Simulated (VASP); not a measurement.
# TlSbO3 (Pm-3m) in VASP: notebook

The runs below take TlSbO3 through single point, with PBEsol.

All numbers are computed with VASP 6.6.1; they aren't measurements. Logs are shortened: lines on timing, memory, paths and dates and some standing lists are left out, and cuts for length are marked.

## 1. The cell of the first run

The structure is cubic, space group Pm-3m (No. 221). The conventional cell has a = 4.055 Å, b = 4.055 Å, c = 4.055 Å, α = 90.00°, β = 90.00°, γ = 90.00°. Within 3.8 Å of Tl (site symmetry m-3m) lie 12 O at 2.87 Å and 8 Sb at 3.51 Å. Sb (site symmetry m-3m) has 6 O at 2.03 Å within 2.7 Å. Within 2.7 Å of O (site symmetry 4/mmm) lie 2 Sb at 2.03 Å.

## 2. Single point, PBEsol

Input file INCAR:

```
  PREC = Accurate
  ENCUT = 600
  EDIFF = 1E-6
  ISMEAR = 0
  SIGMA = 0.05
  LREAL = False
  LASPH = True
  NELM = 120
  ALGO = Normal
  ISIF = 2
  LWAVE = False
  LCHARG = False
  GGA = PS
  NBANDS = 26
  GGA_COMPAT = False
```

Input file KPOINTS:

```
Automatic mesh
0
Gamma
  4 4 4
```

Input file POSCAR:

```
TlSbO3
1.0
    4.0554279014      0.0000000000      0.0000000000
    0.0000000000      4.0554279014      0.0000000000
    0.0000000000      0.0000000000      4.0554279014
Tl Sb O
1 1 3
Direct
    0.0000000000      0.0000000000      0.0000000000
    0.5000000000      0.5000000000      0.5000000000
    0.5000000000      0.5000000000      0.0000000000
    0.5000000000      0.0000000000      0.5000000000
    0.0000000000      0.5000000000      0.5000000000
```

Potentials or basis: VASP PAW PBE potentials, release 64 (Tl_d, Sb, O).

Started as:

```bash
> cat potpaw_PBE.64/Tl_d/POTCAR potpaw_PBE.64/Sb/POTCAR potpaw_PBE.64/O/POTCAR > POTCAR
> mpirun -np 1 vasp_std > vasp.out
```

OUTCAR:

```text
PREC = Accurate
   ENCUT = 600
   EDIFF = 1E-6
   ISMEAR = 0
   LREAL = False
   LASPH = True
   NELM = 120
   ISIF = 2
   GGA = PS

 ion  position               nearest neighbor table
   1  0.000  0.000  0.000-   3 2.87   4 2.87   5 2.87   4 2.87   5 2.87   3 2.87   5 2.87   5 2.87
                             3 2.87   4 2.87   4 2.87   3 2.87   2 3.51   2 3.51   2 3.51   2 3.51
   2  0.500  0.500  0.500-   3 2.03   4 2.03   5 2.03   3 2.03   4 2.03   5 2.03   1 3.51   1 3.51
                             1 3.51   1 3.51   1 3.51   1 3.51   1 3.51   1 3.51
   3  0.500  0.500  0.000-   2 2.03   2 2.03   1 2.87   1 2.87   1 2.87   1 2.87
   4  0.500  0.000  0.500-   2 2.03   2 2.03   1 2.87   1 2.87   1 2.87   1 2.87
   5  0.000  0.500  0.500-   2 2.03   2 2.03   1 2.87   1 2.87   1 2.87   1 2.87

  LATTYP: Found a simple cubic cell.
 ALAT       =     4.0554279014

  Lattice vectors:

 A1 = (   4.0554279014,   0.0000000000,   0.0000000000)
 A2 = (   0.0000000000,   4.0554279014,   0.0000000000)
 A3 = (   0.0000000000,   0.0000000000,   4.0554279014)

Analysis of symmetry for initial positions (statically):
=====================================================================
 Subroutine PRICEL returns:
 Original cell was already a primitive cell.

 Routine SETGRP: Setting up the symmetry group for a
 simple cubic supercell.

 Subroutine GETGRP returns: Found 48 space group operations
 (whereof 48 operations were pure point group operations)
 out of a pool of 48 trial point group operations.

The static configuration has the point symmetry O_h .

Analysis of symmetry for dynamics (positions and initial velocities):
=====================================================================
 Subroutine PRICEL returns:
 Original cell was already a primitive cell.

 Routine SETGRP: Setting up the symmetry group for a
 simple cubic supercell.

 Subroutine GETGRP returns: Found 48 space group operations
 (whereof 48 operations were pure point group operations)
 out of a pool of 48 trial point group operations.

The dynamic configuration has the point symmetry O_h .

 Subroutine INISYM returns: Found 48 space group operations
 (whereof 48 operations are pure point group operations),
 and found     1 'primitive' translations

----------------------------------------------------------------------------------------

                                     Primitive cell

  volume of cell :      66.6976

  direct lattice vectors                    reciprocal lattice vectors
     4.055427901  0.000000000  0.000000000     0.246583104  0.000000000  0.000000000
     0.000000000  4.055427901  0.000000000     0.000000000  0.246583104  0.000000000
     0.000000000  0.000000000  4.055427901     0.000000000  0.000000000  0.246583104

  length of vectors
     4.055427901  4.055427901  4.055427901     0.246583104  0.246583104  0.246583104

  position of ions in fractional coordinates (direct lattice)
     0.000000000  0.000000000  0.000000000
     0.500000000  0.500000000  0.500000000
     0.500000000  0.500000000  0.000000000
     0.500000000  0.000000000  0.500000000
     0.000000000  0.500000000  0.500000000

  ion indices of the primitive-cell ions
   primitive index   ion index
                 1           1
                 2           2
                 3           3
                 4           4
                 5           5

----------------------------------------------------------------------------------------

 KPOINTS: Automatic mesh

Automatic generation of k-mesh.
 Grid dimensions read from file:
 generate k-points for:    4    4    4

 Generating k-lattice:

  Cartesian coordinates                     Fractional coordinates (reciprocal lattice)
     0.061645776  0.000000000  0.000000000     0.250000000  0.000000000  0.000000000
     0.000000000  0.061645776  0.000000000     0.000000000  0.250000000  0.000000000
     0.000000000  0.000000000  0.061645776     0.000000000  0.000000000  0.250000000

  Length of vectors
     0.061645776  0.061645776  0.061645776

  Shift w.r.t. Gamma in fractional coordinates (k-lattice)
     0.000000000  0.000000000  0.000000000

 Subroutine IBZKPT returns following result:
 ===========================================

 Found     10 irreducible k-points:

 Following reciprocal coordinates:
            Coordinates               Weight
  0.000000  0.000000  0.000000      1.000000
  0.250000  0.000000  0.000000      6.000000
  0.500000  0.000000  0.000000      3.000000
  0.250000  0.250000  0.000000     12.000000
  0.500000  0.250000  0.000000     12.000000
  0.500000  0.500000  0.000000      3.000000
  0.250000  0.250000  0.250000      8.000000
  0.500000  0.250000  0.250000     12.000000
  0.500000  0.500000  0.250000      6.000000
  0.500000  0.500000  0.500000      1.000000
   k-points           NKPTS =     10   k-points in BZ     NKDIM =     10   number of bands    NBANDS=     26
   number of dos      NEDOS =    301   number of ions     NIONS =      5
   total plane-waves  NPLWV =  32768
   dimension x,y,z NGX =    32 NGY =   32 NGZ =   32
   dimension x,y,z NGXF=    64 NGYF=   64 NGZF=   64
   ions per type =               1   1   3
   NGX,Y,Z   is equivalent  to a cutoff of  13.12, 13.12, 13.12 a.u.
   NGXF,Y,Z  is equivalent  to a cutoff of  26.24, 26.24, 26.24 a.u.
 SYSTEM =  unknown system
   PREC   = accura    normal or accurate (medium, high low for compatibility)
   ISTART =      0    job   : 0-new  1-cont  2-samecut
   ICHARG =      2    charge: 1-file 2-atom 10-const
   ISPIN  =      1    spin polarized calculation?
   LNONCOLLINEAR =      F non collinear calculations
   LSORBIT =      F    spin-orbit coupling
   LASPH  =      T    aspherical Exc in radial PAW
   ENCUT  =  600.0 eV  44.10 Ry    6.64 a.u.   8.10  8.10  8.10*2*pi/ulx,y,z
   NELM   =    120;   NELMIN=  2; NELMDL= -5     # of ELM steps
   EDIFF  = 0.1E-05   stopping-criterion for ELM
   LREAL  =      F    real-space projection
   EDIFFG = 0.1E-04   stopping-criterion for IOM
   NSW    =      0    number of steps for IOM
   IBRION =     -1    ionic relax: 0-MD 1-quasi-New 2-CG
   NFREE  =      0    steps in history (QN), initial steepest desc. (CG)
   ISIF   =      2    stress and relaxation
   ISYM   =      2    0-nonsym 1-usesym 2-fastsym
   POTIM  = 0.5000    time-step for ionic-motion
   TEBEG  =    0.0;   TEEND  =   0.0 temperature during run
   PSTRESS=    0.0 pullay stress
   NELECT =      36.0000    total number of electrons
   NUPDOWN=      -1.0000    fix difference up-down
   EMIN   =  10.00;   EMAX   =-10.00  energy-range for DOS
   EFERMI =   0.00;   METHOD = LEGACY
   ISMEAR =     0;   SIGMA  =   0.05  broadening in eV -4-tet -1-fermi 0-gaus
   EFERMI_NEDOS =   21; number of points for ismear=-14 and -15
   IALGO  =     38    algorithm
   IMIX   =      4    mixing-type and parameters
     AMIX     =   0.40;   BMIX     =  1.00
     AMIX_MAG =   1.60;   BMIX_MAG =  1.00
  volume/ion in A,a.u.               =      13.34        90.02
  Fermi-wavevector in a.u.,A,eV,Ry     =   1.332925  2.518863 24.173315  1.776689
  Thomas-Fermi vector in A             =   2.461822
   LORBIT       =      0    0 simple, 1 ext, 2 COOP (PROOUT), +10 PAW based schemes
   GGA     = PS    functional components
   LHFCALC =     F    Hartree Fock is set to
   AEXX    =    0.0000 exact exchange contribution
   IVDW    =     0    specifies the selected vdW correction
   LEPSILON=     F    determine dielectric tensor
   LRPA    =     F    only Hartree local field effects (RPA)
 non-spin polarized calculation
 Gauss-broadening in eV      SIGMA  =   0.05
  energy-cutoff  :      600.00
  volume of cell :       66.70
 maximum number of plane-waves:      2272
   NGX = 17   NGY = 17   NGZ = 17

 number of electron      36.0000021 magnetization

 Free energy of the ion-electron system (eV)
  ---------------------------------------------------
  ext. energy  EPLUGINS =         0.00000000
  ---------------------------------------------------
  free energy    TOTEN  =       -28.26993552 eV

  energy without entropy =      -28.26331471  energy(sigma->0) =      -28.26662511

 E-fermi :   6.7116     XC(G=0): -11.4883

 val. band max:        6.6994825590   @ k =   0.5000   0.2500   0.0000
 cond. band min:       6.7368531203   @ k =   0.5000   0.0000   0.0000
 fundamental gap:      0.0373705613
 Fermi energy:         6.7115813457

 k-point     1 :       0.0000    0.0000    0.0000
  band No.  band energies     occupation
      1     -13.2612      2.00000
      2     -10.3882      2.00000
      3     -10.3882      2.00000
      4      -2.7255      2.00000
      5      -2.7255      2.00000
      6      -2.6796      2.00000
[... 18 lines left out ...]
     25      17.3495      0.00000
     26      17.3495      0.00000

 k-point     2 :       0.2500    0.0000    0.0000
  band No.  band energies     occupation
      1     -12.9876      2.00000
      2     -10.8539      2.00000
      3     -10.3691      2.00000
      4      -2.7994      2.00000
      5      -2.7994      2.00000
      6      -2.7944      2.00000
[... 18 lines left out ...]
     25      16.5907      0.00000
     26      17.4230      0.00000

 k-point     3 :       0.5000    0.0000    0.0000
  band No.  band energies     occupation
      1     -12.5226      2.00000
      2     -11.5045      2.00000
      3     -10.3497      2.00000
      4      -2.9023      2.00000
      5      -2.9023      2.00000
      6      -2.8630      2.00000
[... 18 lines left out ...]
     25      16.2814      0.00000
     26      17.5045      0.00000

 k-point     4 :       0.2500    0.2500    0.0000
  band No.  band energies     occupation
      1     -12.7257      2.00000
      2     -10.9564      2.00000
      3     -10.6487      2.00000
      4      -2.9023      2.00000
      5      -2.7958      2.00000
      6      -2.7660      2.00000
[... 18 lines left out ...]
     25      15.9400      0.00000
     26      18.3108      0.00000

 k-point     5 :       0.5000    0.2500    0.0000
  band No.  band energies     occupation
      1     -12.2636      2.00000
      2     -11.4678      2.00000
      3     -10.7210      2.00000
      4      -3.0003      2.00000
      5      -2.8518      2.00000
      6      -2.8198      2.00000
[... 18 lines left out ...]
     25      15.4805      0.00000
     26      18.6461      0.00000

 k-point     6 :       0.5000    0.5000    0.0000
  band No.  band energies     occupation
      1     -11.6699      2.00000
      2     -11.4305      2.00000
      3     -11.4305      2.00000
      4      -3.4002      2.00000
      5      -2.8163      2.00000
      6      -2.8010      2.00000
[... 18 lines left out ...]
     25      15.0606      0.00000
     26      19.4343      0.00000

 k-point     7 :       0.2500    0.2500    0.2500
  band No.  band energies     occupation
      1     -12.4833      2.00000
      2     -10.9445      2.00000
      3     -10.9445      2.00000
      4      -3.5346      2.00000
      5      -2.7749      2.00000
      6      -2.7749      2.00000
[... 18 lines left out ...]
     25      15.4039      0.00000
     26      19.0676      0.00000

 k-point     8 :       0.5000    0.2500    0.2500
  band No.  band energies     occupation
      1     -12.0444      2.00000
      2     -11.4457      2.00000
      3     -10.9325      2.00000
      4      -4.0569      2.00000
      5      -2.7501      2.00000
      6      -2.7359      2.00000
[... 18 lines left out ...]
     25      14.9554      0.00000
     26      19.4867      0.00000

 k-point     9 :       0.5000    0.5000    0.2500
  band No.  band energies     occupation
      1     -11.5511      2.00000
      2     -11.4236      2.00000
      3     -11.4236      2.00000
      4      -4.7760      2.00000
      5      -2.7213      2.00000
      6      -2.7213      2.00000
[... 18 lines left out ...]
     25      14.1787      0.00000
     26      20.4490      0.00000

 k-point    10 :       0.5000    0.5000    0.5000
  band No.  band energies     occupation
      1     -11.4166      2.00000
      2     -11.4166      2.00000
      3     -11.4166      2.00000
      4      -5.6801      2.00000
      5      -2.6327      2.00000
      6      -2.6327      2.00000
[... 18 lines left out ...]
     25      13.8063      0.00000
     26      22.3266      0.00000

------------------------ aborting loop because EDIFF is reached ----------------------------------------

  FORCE on cell =-STRESS in cart. coord.  units (eV):
  Direction    XX          YY          ZZ          XY          YZ          ZX
  --------------------------------------------------------------------------------------
  -------------------------------------------------------------------------------------
  Total        0.2363407      0.2363407      0.2363407     -0.0000000      0.0000000     -0.0000000
  in kB        5.6772632      5.6772632      5.6772632     -0.0000000      0.0000000     -0.0000000
  external PRESSURE =       5.6772632 kB  Pullay stress =       0.0000000 kB

 VOLUME and BASIS-vectors are now :
 -----------------------------------------------------------------------------
  energy-cutoff  :      600.00
  volume of cell :       66.70
      direct lattice vectors                 reciprocal lattice vectors
     4.055427901  0.000000000  0.000000000     0.246583104  0.000000000  0.000000000
     0.000000000  4.055427901  0.000000000     0.000000000  0.246583104  0.000000000
     0.000000000  0.000000000  4.055427901     0.000000000  0.000000000  0.246583104

 POSITION                                       TOTAL-FORCE (eV/Angst)
 -----------------------------------------------------------------------------------
      0.00000      0.00000      0.00000         0.000000      0.000000      0.000000
      2.02771      2.02771      2.02771         0.000000      0.000000      0.000000
      2.02771      2.02771      0.00000         0.000000      0.000000      0.000000
      2.02771      0.00000      2.02771         0.000000      0.000000      0.000000
      0.00000      2.02771      2.02771         0.000000      0.000000      0.000000
 -----------------------------------------------------------------------------------
    total drift:                                0.000000     -0.000000     -0.000000

  FREE ENERGIE OF THE ION-ELECTRON SYSTEM (eV)
  ---------------------------------------------------
  free  energy   TOTEN  =       -28.2699355176 eV

  energy  without entropy=      -28.2633147074  energy(sigma->0) =      -28.26662511
```

Run time: 15 s. Hardware: 1 thread of Intel Xeon (Emerald Rapids), shared host; peak memory 0.19 GiB.

Results:

| Property | Result |
| --- | --- |
| Free energy | -28.2699 eV |
| Pressure | 0.6 GPa |
| Band gap on the k mesh | zero (bands 18 and 19 overlap by 2.25 eV) |

Levels at points of the mesh, in eV from the Fermi level:
```csv
k point,band 16,band 17,band 18,band 19,band 20,band 21
"(0.00, 0.00, 0.00)",-2.53,-2.22,-2.22,-2.22,8.25,8.25
"(0.50, 0.00, 0.00)",-2.07,-2.07,0.03,1.94,3.79,7.12
"(0.50, 0.50, 0.00)",-2.37,-1.10,-0.04,4.33,4.98,4.98
"(0.50, 0.50, 0.50)",-1.16,-1.16,-1.16,4.54,4.54,4.54
```

Caveat: the k points lie up to 0.39 Å⁻¹ apart, too coarse for converged energies and pressures of a metal; the PAW data sets were made with another functional, which shifts forces and pressure a little; spin-orbit coupling is left out, which moves the levels of the heavy elements.

## 3. Single point, PBEsol

This run uses another cell than the first one, of 13.41 Å³/atom.

Input file INCAR:

```
PREC = Accurate ; ENCUT = 600
EDIFF = 1E-6 ; ISMEAR = 0
SIGMA = 0.05 ; LREAL = F
LASPH = T ; NELM = 120
ALGO = Normal ; ISIF = 2
LWAVE = F ; LCHARG = F
GGA = PS ; NBANDS = 26
GGA_COMPAT = F
```

Input file KPOINTS:

```
regular mesh
0
Gamma
  4 4 4
```

Changes to POSCAR since step 2:

```diff
@@ -2,5 +2,5 @@
 1.0
-    4.0554279014      0.0000000000      0.0000000000
-    0.0000000000      4.0554279014      0.0000000000
-    0.0000000000      0.0000000000      4.0554279014
+    4.0625356501      0.0000000000      0.0000000000
+    0.0000000000      4.0625356501      0.0000000000
+    0.0000000000      0.0000000000      4.0625356501
 Tl Sb O
```

Potentials or basis: VASP PAW PBE potentials, release 64 (Tl_d, Sb, O).

Started as:

```bash
> cat potpaw_PBE.64/Tl_d/POTCAR potpaw_PBE.64/Sb/POTCAR potpaw_PBE.64/O/POTCAR > POTCAR
> mpirun -np 1 vasp_std > vasp.out
```

Wall time 19 s (1 thread of Intel Xeon 8481C, shared host); peak memory 0.19 GiB.

The run converged. Its results:

| Item | Value |
| --- | --- |
| Free energy | -28.2711 eV |
| Pressure | -0.2 GPa |
| Band gap on the k mesh | zero (bands 18 and 19 overlap by 2.22 eV) |

Levels at points of the mesh, in eV from the Fermi level:
```
           k point  band 15  band 16  band 17  band 18  band 19  band 20  band 21  band 22
(0.00, 0.00, 0.00)    -2.50    -2.50    -2.19    -2.19    -2.19     8.23     8.23     8.23
(0.50, 0.00, 0.00)    -2.23    -2.04    -2.04     0.03     1.91     3.80     7.11     7.11
(0.50, 0.50, 0.00)    -2.34    -2.34    -1.08    -0.04     4.29     4.97     4.97     6.13
(0.50, 0.50, 0.50)    -2.94    -1.14    -1.14    -1.14     4.52     4.52     4.52     6.40
```

Caveat: the k points lie up to 0.39 Å⁻¹ apart, too coarse for converged energies and pressures of a metal; the PAW data sets were made with another functional, which shifts forces and pressure a little; spin-orbit coupling is left out, which moves the levels of the heavy elements.

The gap in the log of VASP goes by the Fermi energy; the results here count the filled bands.